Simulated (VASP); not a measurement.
SnSe2 (1T layered) is relaxed at rising pressure, each step from the one before. Symmetry mostly holds the structure type, and other phases were not tried. The mesh follows the cell, and a change of mesh leaves a small step in the series.

Relaxed cell at 0 GPa:

```xyz
3
Lattice="1.9116 -3.3111 0.0000 1.9116 3.3111 0.0000 0.0000 0.0000 6.1609" Properties=species:S:1:pos:R:3 pbc="T T T"
Sn     0.0000     0.0000     0.0000
Se     1.9116     1.1037     1.5866
Se     1.9116    -1.1037     4.5742
```

Computed with PBEsol GGA, VASP's PBE PAW potentials (set 64) (plane waves; VASP). Numerical set-up: 500 eV cut-off, 7×7×4 Γ-centred mesh, Gaussian smearing of 0.050 eV (both at 0 GPa; first-order Methfessel–Paxton smearing of 0.1 eV and the meshes in the table at higher pressures), potentials Sn_d Se.

Without a dispersion term in the relaxation, distances and binding between the weakly bound layers, chains or molecules are unreliable, and so is what depends on them.

| P (GPa) | V (Å³/atom) | H − H(0) (eV/atom) | space group | k-mesh |
|---|---|---|---|---|
| 0 | 26.00 | 0.000 | P-3m1 | 7×7×4 |
| 5 | 22.73 | 0.749 | P-3m1 | 9×9×6 |
| 10 | 21.37 | 1.435 | P-3m1 | 10×10×6 |
| 20 | 19.67 | 2.713 | P-3m1 | 10×10×6 |
| 30 | 18.43 | 3.899 | P-3m1 | 10×10×6 |
| 45 | 17.11 | 5.560 | P-3m1 | 10×10×6 |

Pressures at which the relaxation failed are left out.
